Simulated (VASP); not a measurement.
Set up this calculation in VASP 6.6.1, as the native input.

```
Task                   : single point
Functional             : PBEsol
Potentials or basis    : VASP PAW PBE potentials, release 64 (F, S)
Cutoff                 : 400 eV
k mesh                 : 1 × 1 × 1
Occupations            : gaussian, width 0.01 eV
Spin                   : no spin polarisation
Further INCAR settings : ALGO = Fast; EDIFF = 1e-06; ISYM = 0
```

The structure of F6S lies in POSCAR:

```
SF6                                     
1.0
   13.2304057761      0.0000000000      0.0000000000
    0.0000000000     13.7304057761      0.0000000000
    0.0000000000      0.0000000000     14.2304057761
  F               S             
     6     1
Selective dynamics
Direct
     0.5986917385000012    0.5417875059999986    0.4478841147000026   F   F   F
     0.5397732825428411    0.5493559446158053    0.5962780609213105   T   T   T
     0.4009725837902809    0.4653644333671352    0.5523045154421894   T   T   T
     0.5562149079940387    0.4038475087814920    0.5240383830197857   T   T   T
     0.4437569485645039    0.6034261446611194    0.4759756138691848   T   T   T
     0.4601967753697935    0.4579146206560613    0.4037369177452704   T   T   T
     0.4998829196575863    0.5035959788536999    0.5000624241676332   T   T   T
```

The input as run:

INCAR

```
SYSTEM = SF6
ALGO = Fast
EDIFF = 1E-6
ENCUT = 400
GGA = PS
ISIF = 2
ISMEAR = 0
ISYM = 0
LASPH = .TRUE.
LCHARG = .FALSE.
LREAL = .FALSE.
LWAVE = .FALSE.
NELM = 100
PREC = Accurate
SIGMA = 0.01
```

KPOINTS

```
k-points
0
G
  1 1 1
  0 0 0
```

Potentials or basis: VASP PAW PBE potentials, release 64 (F, S).

The run is started by

```bash
$ cat potpaw_PBE.64/F/POTCAR potpaw_PBE.64/S/POTCAR > POTCAR
$ mpirun -np 4 vasp_gam > vasp.out
```

Results of the run:

* Largest force: 0.417 eV/Å
* Gap between the frontier levels: 6.55 eV

Caveat: the PAW data sets were made with another functional, which shifts forces and pressure a little.

Wall time 47 s on 4 MPI ranks on Intel(R) Xeon(R) Platinum 8259CL CPU @ 2.50GHz (Skylake/Cascade Lake) (shared host), peak memory 0.5 GiB a rank.
